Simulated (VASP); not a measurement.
# MgSnP2 (R3m) in VASP: further runs

Aim: see how the results for MgSnP2 move with the level of theory and the settings. Levels: r2SCAN, PBE. Tasks: single point.

Everything below comes from runs of VASP 6.6.1. Logs are shortened: lines on timing, memory, paths and dates and some standing lists are left out, and cuts for length are marked.

## Step 1: The cell of the first run

The structure is trigonal, space group R3m (No. 160). Conventional cell: a = 4.036 Å, b = 4.036 Å, c = 19.828 Å, α = 90.00°, β = 90.00°, γ = 120.00°. Within 3.2 Å of Mg (site symmetry 3m) lie 4 P at 2.41 to 2.55 Å. Within 3.2 Å of Sn (site symmetry 3m) lie 4 P at 2.39 to 2.56 Å. P (site symmetry 3m) has 1 Sn at 2.39 Å and 3 Mg at 2.41 Å within 3.2 Å. P (site symmetry 3m) has 1 Mg at 2.55 Å and 3 Sn at 2.56 Å within 3.4 Å.

## Step 2: Single point, r2SCAN (strain -2.5%)

File POSCAR:

```
MgSnP2
1.0
    2.0177691119      1.1649595399      6.6093569710
   -2.0177691119      1.1649595399      6.6093569710
    0.0000000000     -2.3299190798      6.6093569710
Mg Sn P
1 1 2
Direct
    1.0074938352      0.0074938352      0.0074938352
    0.4920485226      0.4920485226      0.4920485226
    0.3714497164      0.3714497164      0.3714497164
    0.8790079259      0.8790079259      0.8790079259
```

File INCAR.step1:

```
SYSTEM = MgSnP2
PREC = Accurate
ENCUT = 520
ISMEAR = -1
SIGMA = 0.02
LREAL = .FALSE.
LASPH = .TRUE.
NELM = 100
NBANDS = 21
GGA = PE
ALGO = Normal
EDIFF = 1E-4
LWAVE = .TRUE.
LCHARG = .FALSE.
```

File INCAR.step2:

```
SYSTEM = MgSnP2
PREC = Accurate
ENCUT = 520
EDIFF = 1E-6
ISMEAR = -1
SIGMA = 0.02
LREAL = .FALSE.
LASPH = .TRUE.
NELM = 100
ALGO = Normal
ISIF = 2
LWAVE = .FALSE.
LCHARG = .TRUE.
METAGGA = R2SCAN
LMIXTAU = .TRUE.
LELF = .TRUE.
LVHAR = .TRUE.
NBANDS = 21
ISTART = 1
```

File KPOINTS:

```
Automatic mesh
0
G
  8 8 8
  0 0 0
```

Potentials or basis: VASP PAW PBE potentials, release 64 (Mg, Sn_d, P).

Run with:

```
cat potpaw_PBE.64/Mg/POTCAR potpaw_PBE.64/Sn_d/POTCAR potpaw_PBE.64/P/POTCAR > POTCAR
cp INCAR.step1 INCAR
mpirun -np 1 vasp_std > vasp.out
cp INCAR.step2 INCAR
mpirun -np 1 vasp_std > vasp.out
```

OUTCAR:

```text
SYSTEM = MgSnP2
   PREC = Accurate
   ENCUT = 520
   EDIFF = 1E-6
   ISMEAR = -1
   LREAL = .FALSE.
   LASPH = .TRUE.
   NELM = 100
   ISIF = 2
   METAGGA = R2SCAN
   ISTART = 1

 ion  position               nearest neighbor table
   1  0.007  0.007  0.007-   3 2.41   3 2.41   3 2.41   4 2.55
   2  0.492  0.492  0.492-   3 2.39   4 2.56   4 2.56   4 2.56
   3  0.371  0.371  0.371-   2 2.39   1 2.41   1 2.41   1 2.41
   4  0.879  0.879  0.879-   1 2.55   2 2.56   2 2.56   2 2.56

  LATTYP: Found a trigonal (rhomboedric) cell.
 ALAT       =     7.0080041730
 COS(alpha) =     0.8342001126

  Lattice vectors:

 A1 = (   2.0177691119,   1.1649595399,   6.6093569710)
 A2 = (  -2.0177691119,   1.1649595399,   6.6093569710)
 A3 = (   0.0000000000,  -2.3299190798,   6.6093569710)

Analysis of symmetry for initial positions (statically):
=====================================================================
 Subroutine PRICEL returns:
 Original cell was already a primitive cell.

 Routine SETGRP: Setting up the symmetry group for a
 trigonal (rhombohedral) supercell.

 Subroutine GETGRP returns: Found  6 space group operations
 (whereof  6 operations were pure point group operations)
 out of a pool of 12 trial point group operations.

The static configuration has the point symmetry C_3v.

Analysis of symmetry for dynamics (positions and initial velocities):
=====================================================================
 Subroutine PRICEL returns:
 Original cell was already a primitive cell.

 Routine SETGRP: Setting up the symmetry group for a
 trigonal (rhombohedral) supercell.

 Subroutine GETGRP returns: Found  6 space group operations
 (whereof  6 operations were pure point group operations)
 out of a pool of 12 trial point group operations.

The dynamic configuration has the point symmetry C_3v.

 Subroutine INISYM returns: Found  6 space group operations
 (whereof  6 operations are pure point group operations),
 and found     1 'primitive' translations

----------------------------------------------------------------------------------------

                                     Primitive cell

  volume of cell :      93.2165

  direct lattice vectors                    reciprocal lattice vectors
     2.017769112  1.164959540  6.609356971     0.247798421  0.143066485  0.050433550
    -2.017769112  1.164959540  6.609356971    -0.247798421  0.143066485  0.050433550
     0.000000000 -2.329919080  6.609356971     0.000000000 -0.286132970  0.050433550

  length of vectors
     7.008004173  7.008004173  7.008004173     0.290543662  0.290543662  0.290543662

  position of ions in fractional coordinates (direct lattice)
     0.007493835  0.007493835  0.007493835
     0.492048523  0.492048523  0.492048523
     0.371449716  0.371449716  0.371449716
     0.879007926  0.879007926  0.879007926

  ion indices of the primitive-cell ions
   primitive index   ion index
                 1           1
                 2           2
                 3           3
                 4           4

----------------------------------------------------------------------------------------

 KPOINTS: Automatic mesh

Automatic generation of k-mesh.
 Grid dimensions read from file:
 generate k-points for:    8    8    8

 Generating k-lattice:

  Cartesian coordinates                     Fractional coordinates (reciprocal lattice)
     0.030974803  0.017883311  0.006304194     0.125000000  0.000000000 -0.000000000
    -0.030974803  0.017883311  0.006304194     0.000000000  0.125000000 -0.000000000
     0.000000000 -0.035766621  0.006304194    -0.000000000 -0.000000000  0.125000000

  Length of vectors
     0.036317958  0.036317958  0.036317958

  Shift w.r.t. Gamma in fractional coordinates (k-lattice)
     0.000000000  0.000000000  0.000000000

 Subroutine IBZKPT returns following result:
 ===========================================

 Found     65 irreducible k-points:

 Following reciprocal coordinates:
            Coordinates               Weight
  0.000000  0.000000  0.000000      1.000000
  0.125000  0.000000  0.000000      6.000000
  0.250000  0.000000  0.000000      6.000000
  0.375000  0.000000  0.000000      6.000000
  0.500000  0.000000  0.000000      3.000000
  0.125000  0.125000  0.000000      6.000000
[... 16 lines left out ...]
  0.250000  0.125000  0.125000      6.000000
  0.375000  0.125000  0.125000      6.000000
 [... further k-points ...]
   k-points           NKPTS =     65   k-points in BZ     NKDIM =     65   number of bands    NBANDS=     21
   number of dos      NEDOS =    301   number of ions     NIONS =      4
   total plane-waves  NPLWV = 157464
   dimension x,y,z NGX =    54 NGY =   54 NGZ =   54
   dimension x,y,z NGXF=   108 NGYF=  108 NGZF=  108
   ions per type =               1   1   2
   NGX,Y,Z   is equivalent  to a cutoff of  12.81, 12.81, 12.81 a.u.
   NGXF,Y,Z  is equivalent  to a cutoff of  25.62, 25.62, 25.62 a.u.
 SYSTEM =  MgSnP2
   PREC   = accura    normal or accurate (medium, high low for compatibility)
   ISTART =      1    job   : 0-new  1-cont  2-samecut
   ICHARG =      0    charge: 1-file 2-atom 10-const
   ISPIN  =      1    spin polarized calculation?
   LNONCOLLINEAR =      F non collinear calculations
   LSORBIT =      F    spin-orbit coupling
   LASPH  =      T    aspherical Exc in radial PAW
   ENCUT  =  520.0 eV  38.22 Ry    6.18 a.u.  13.03 13.03 13.03*2*pi/ulx,y,z
   NELM   =    100;   NELMIN=  2; NELMDL=  0     # of ELM steps
   EDIFF  = 0.1E-05   stopping-criterion for ELM
   LREAL  =      F    real-space projection
   EDIFFG = 0.1E-04   stopping-criterion for IOM
   NSW    =      0    number of steps for IOM
   IBRION =     -1    ionic relax: 0-MD 1-quasi-New 2-CG
   NFREE  =      0    steps in history (QN), initial steepest desc. (CG)
   ISIF   =      2    stress and relaxation
   ISYM   =      2    0-nonsym 1-usesym 2-fastsym
   POTIM  = 0.5000    time-step for ionic-motion
   TEBEG  =    0.0;   TEEND  =   0.0 temperature during run
   PSTRESS=    0.0 pullay stress
   NELECT =      26.0000    total number of electrons
   NUPDOWN=      -1.0000    fix difference up-down
   EMIN   =  10.00;   EMAX   =-10.00  energy-range for DOS
   EFERMI =   0.00;   METHOD = LEGACY
   ISMEAR =    -1;   SIGMA  =   0.02  broadening in eV -4-tet -1-fermi 0-gaus
   EFERMI_NEDOS =   21; number of points for ismear=-14 and -15
   IALGO  =     38    algorithm
   IMIX   =      4    mixing-type and parameters
     AMIX     =   0.40;   BMIX     =  1.00
     AMIX_MAG =   1.60;   BMIX_MAG =  1.00
  volume/ion in A,a.u.               =      23.30       157.26
  Fermi-wavevector in a.u.,A,eV,Ry     =   1.069634  2.021314 15.566643  1.144116
  Thomas-Fermi vector in A             =   2.205319
   LORBIT       =      0    0 simple, 1 ext, 2 COOP (PROOUT), +10 PAW based schemes
   METAGGA = R2SCAN    functional components
   LHFCALC =     F    Hartree Fock is set to
   AEXX    =    0.0000 exact exchange contribution
   IVDW    =     0    specifies the selected vdW correction
   LEPSILON=     F    determine dielectric tensor
   LRPA    =     F    only Hartree local field effects (RPA)
 non-spin polarized calculation
  energy-cutoff  :      520.00
  volume of cell :       93.22
 maximum number of plane-waves:      2547
 NGX is ok and might be reduce to    54
   NGX = 27   NGY = 27   NGZ = 27

 number of electron      26.0000003 magnetization

 Free energy of the ion-electron system (eV)
  ---------------------------------------------------
  ext. energy  EPLUGINS =         0.00000000
  ---------------------------------------------------
  free energy    TOTEN  =       -48.08400309 eV

  energy without entropy =      -48.08400272  energy(sigma->0) =      -48.08400291

 E-fermi :   4.7447     XC(G=0):  -9.6336

 val. band max:        4.5552318373   @ k =   0.0000   0.0000   0.0000
 cond. band min:       4.9118295275   @ k =   0.0000   0.0000   0.0000
 fundamental gap:      0.3565976901
 Fermi energy:         4.7446650841

 k-point     1 :       0.0000    0.0000    0.0000
  band No.  band energies     occupation
      1     -17.9379      2.00000
      2     -17.9379      2.00000
      3     -17.9299      2.00000
      4     -17.8396      2.00000
      5     -17.8396      2.00000
      6      -8.3868      2.00000
[... 13 lines left out ...]
     20      10.8619      0.00000
     21      12.2587      0.00000

 k-point     2 :       0.1250    0.0000    0.0000
  band No.  band energies     occupation
      1     -17.9420      2.00000
      2     -17.9333      2.00000
      3     -17.9251      2.00000
      4     -17.8417      2.00000
      5     -17.8396      2.00000
      6      -8.2213      2.00000
[... 13 lines left out ...]
     20      11.2233      0.00000
     21      12.6384      0.00000

 k-point     3 :       0.2500    0.0000    0.0000
  band No.  band energies     occupation
      1     -17.9496      2.00000
      2     -17.9225      2.00000
      3     -17.9160      2.00000
      4     -17.8467      2.00000
      5     -17.8396      2.00000
      6      -7.7438      2.00000
[... 13 lines left out ...]
     20      11.8361      0.00000
     21      12.0412      0.00000
[... 457 lines left out ...]
 k-point    23 :       0.2500    0.1250    0.1250
  band No.  band energies     occupation
      1     -17.9420      2.00000
      2     -17.9333      2.00000
      3     -17.9251      2.00000
      4     -17.8417      2.00000
      5     -17.8396      2.00000
      6      -8.1944      2.00000
[... 13 lines left out ...]
     20      11.3231      0.00000
     21      12.0946      0.00000

 k-point    24 :       0.3750    0.1250    0.1250
  band No.  band energies     occupation
      1     -17.9496      2.00000
      2     -17.9225      2.00000
      3     -17.9159      2.00000
      4     -17.8467      2.00000
      5     -17.8396      2.00000
      6      -7.7079      2.00000
[... 13 lines left out ...]
     20      11.6968      0.00000
     21      12.1159      0.00000

 [... further k-points ...]

------------------------ aborting loop because EDIFF is reached ----------------------------------------

  FORCE on cell =-STRESS in cart. coord.  units (eV):
  Direction    XX          YY          ZZ          XY          YZ          ZX
  --------------------------------------------------------------------------------------
  -------------------------------------------------------------------------------------
  Total        2.9512275      2.9512275      2.6899749     -0.0000000      0.0000000      0.0000000
  in kB       50.7248182     50.7248182     46.2344872     -0.0000000      0.0000000      0.0000000
  external PRESSURE =      49.2280412 kB  Pullay stress =       0.0000000 kB

 VOLUME and BASIS-vectors are now :
 -----------------------------------------------------------------------------
  energy-cutoff  :      520.00
  volume of cell :       93.22
      direct lattice vectors                 reciprocal lattice vectors
     2.017769112  1.164959540  6.609356971     0.247798421  0.143066485  0.050433550
    -2.017769112  1.164959540  6.609356971    -0.247798421  0.143066485  0.050433550
     0.000000000 -2.329919080  6.609356971     0.000000000 -0.286132970  0.050433550

 POSITION                                       TOTAL-FORCE (eV/Angst)
 -----------------------------------------------------------------------------------
      0.00000      0.00000      0.14859         0.000000      0.000000      0.004409
      0.00000      0.00000      9.75637         0.000000     -0.000000     -0.021430
      0.00000      0.00000      7.36513         0.000000      0.000000      0.012393
      0.00000      0.00000     17.42903         0.000000      0.000000      0.004627
 -----------------------------------------------------------------------------------
    total drift:                               -0.000000     -0.000000      0.001254

  FREE ENERGIE OF THE ION-ELECTRON SYSTEM (eV)
  ---------------------------------------------------
  free  energy   TOTEN  =       -48.0840030936 eV

  energy  without entropy=      -48.0840027172  energy(sigma->0) =      -48.08400291
```

It took 24 min on 1 thread of AMD EPYC 7R43 (Zen 3), shared host; peak memory 0.43 GiB.

What came out:

* Free energy: -48.0840 eV
* Pressure: 4.9 GPa
* Largest force: 0.021 eV/Å
* Band gap on the k mesh: 0.36 eV

Forces in eV/Å, atoms in the order of the input:
```
Mg   0.000  0.000  0.004
Sn   0.000  0.000 -0.021
P    0.000  0.000  0.012
P    0.000  0.000  0.005
```

Stress tensor (GPa, compression positive):
```
5.07 0.00 0.00
0.00 5.07 0.00
0.00 0.00 4.62
```

Caveat: the cell differs from its parent crystal (strain -2.5%); the cell stands under pressure; the PAW data sets were made with another functional, which shifts forces and pressure a little; spin-orbit coupling is left out, which moves the levels of the heavy elements.

## Step 3: Single point, PBE (strain -2.5%)

File INCAR:

```
SYSTEM = MgSnP2
PREC = Accurate
ENCUT = 520
EDIFF = 1E-7
ISMEAR = -1
SIGMA = 0.02
LREAL = .False.
LASPH = .True.
NELM = 100
ALGO = Normal
ISIF = 2
LWAVE = .False.
LCHARG = .False.
GGA = PE
NBANDS = 21
```

File KPOINTS:

```
Automatic mesh
0
Gamma
  8 8 8
  0 0 0
```

POSCAR is that of step 2.

Potentials or basis: VASP PAW PBE potentials, release 64 (Mg, Sn_d, P).

Run with:

```
cat potpaw_PBE.64/Mg/POTCAR potpaw_PBE.64/Sn_d/POTCAR potpaw_PBE.64/P/POTCAR > POTCAR
mpirun -np 1 vasp_std > vasp.out
```

Wall time 4.9 min (1 thread of AMD EPYC 7R43 (Zen 3), shared host); peak memory 0.44 GiB.

The run converged. Its results:

```yaml
Free_energy: -16.9687 eV
Pressure: 6.4 GPa
Largest_force: 0.193 eV/Å
```

Forces in eV/Å, atoms in the order of the input:
```
Mg   0.000  0.000  0.016
Sn   0.000  0.000  0.023
P    0.000  0.000 -0.193
P    0.000  0.000  0.154
```

Stress tensor (GPa, compression positive):
```
6.44 0.00 0.00
0.00 6.44 0.00
0.00 0.00 6.28
```

Levels at points of the mesh, in eV from the Fermi level:
| k point | band 9 | band 10 | band 11 | band 12 | band 13 | band 14 | band 15 | band 16 | band 17 | band 18 |
| --- | --- | --- | --- | --- | --- | --- | --- | --- | --- | --- |
| (0.00, 0.00, 0.00) | -1.73 | -1.73 | -0.70 | -0.03 | -0.03 | 0.00 | 2.85 | 2.85 | 3.06 | 4.48 |
| (0.50, 0.00, 0.00) | -3.62 | -3.36 | -2.96 | -2.93 | -0.92 | 1.20 | 3.46 | 3.62 | 5.11 | 5.38 |
| (0.50, 0.50, 0.00) | -4.41 | -3.06 | -2.51 | -1.36 | -0.59 | 0.44 | 1.19 | 3.49 | 3.91 | 4.80 |
| (0.50, 0.50, 0.50) | -2.99 | -1.68 | -1.68 | -0.24 | -0.24 | 0.62 | 3.25 | 3.25 | 3.94 | 4.79 |

Caveat: the cell differs from its parent crystal (strain -2.5%); the cell stands under pressure; spin-orbit coupling is left out, which moves the levels of the heavy elements.
